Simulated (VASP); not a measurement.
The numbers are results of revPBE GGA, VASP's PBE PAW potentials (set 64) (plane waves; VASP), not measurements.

A VASP calculation is set up with these files.

KPOINTS:
```
Automatic mesh
0
Gamma
7 7 7
0 0 0
```

### POSCAR
```
Ag2O
1
    4.8718082694     0.0000000000     0.0000000000
    0.0000000000     4.8718082694     0.0000000000
    0.0000000000     0.0000000000     4.8718082694
Ag O
4 2
Direct
  0.7500000000   0.2500000000   0.7500000000
  0.2500000000   0.7500000000   0.7500000000
  0.7500000000   0.7500000000   0.2500000000
  0.2500000000   0.2500000000   0.2500000000
  0.0000000000   0.0000000000   0.0000000000
  0.5000000000   0.5000000000   0.5000000000
```

INCAR:
```
ALGO  =  Normal
EDIFF  =  1E-7
ENCUT  =  520
GGA  =  RE
ISIF  =  2
ISMEAR  =  -5
LASPH  =  T
LCHARG  =  T
LEFG  =  T
LMAXMIX  =  4
LORBIT  =  11
LREAL  =  F
LWAVE  =  F
NEDOS  =  601
NELM  =  100
PREC  =  Accurate
SYSTEM  =  Ag2O
```

POTCAR, in this order: Ag O (PBE.64 set). Program: vasp_std.

What does the run give for the energy per atom (σ→0), band gap (on the k-mesh)?

- energy per atom (σ→0) = -3.222 eV/atom
- band gap (on the k-mesh) = none (metal, semimetal or under 0.01 eV)

**OSZICAR**
```
...
DAV:  10    -0.193331738571E+02    0.14890E-02   -0.26652E-02  1368   0.917E-01    0.252E-01
DAV:  11    -0.193330769923E+02    0.96865E-04   -0.95731E-04  1567   0.178E-01    0.118E-01
DAV:  12    -0.193331438529E+02   -0.66861E-04   -0.20966E-04  1372   0.941E-02    0.153E-02
DAV:  13    -0.193331447801E+02   -0.92715E-06   -0.18458E-05  1889   0.336E-02    0.127E-02
DAV:  14    -0.193331463655E+02   -0.15854E-05   -0.61670E-06  1349   0.142E-02    0.552E-03
DAV:  15    -0.193331462820E+02    0.83462E-07   -0.23308E-06  1527   0.830E-03    0.233E-03
DAV:  16    -0.193331463267E+02   -0.44636E-07   -0.39171E-07  1177   0.423E-03
   1 F= -.19333146E+02 E0= -.19333146E+02  d E =0.000000E+00
```

The compound is Ag2O in the cuprite structure. It was relaxed first, which changed the volume by +9 %.
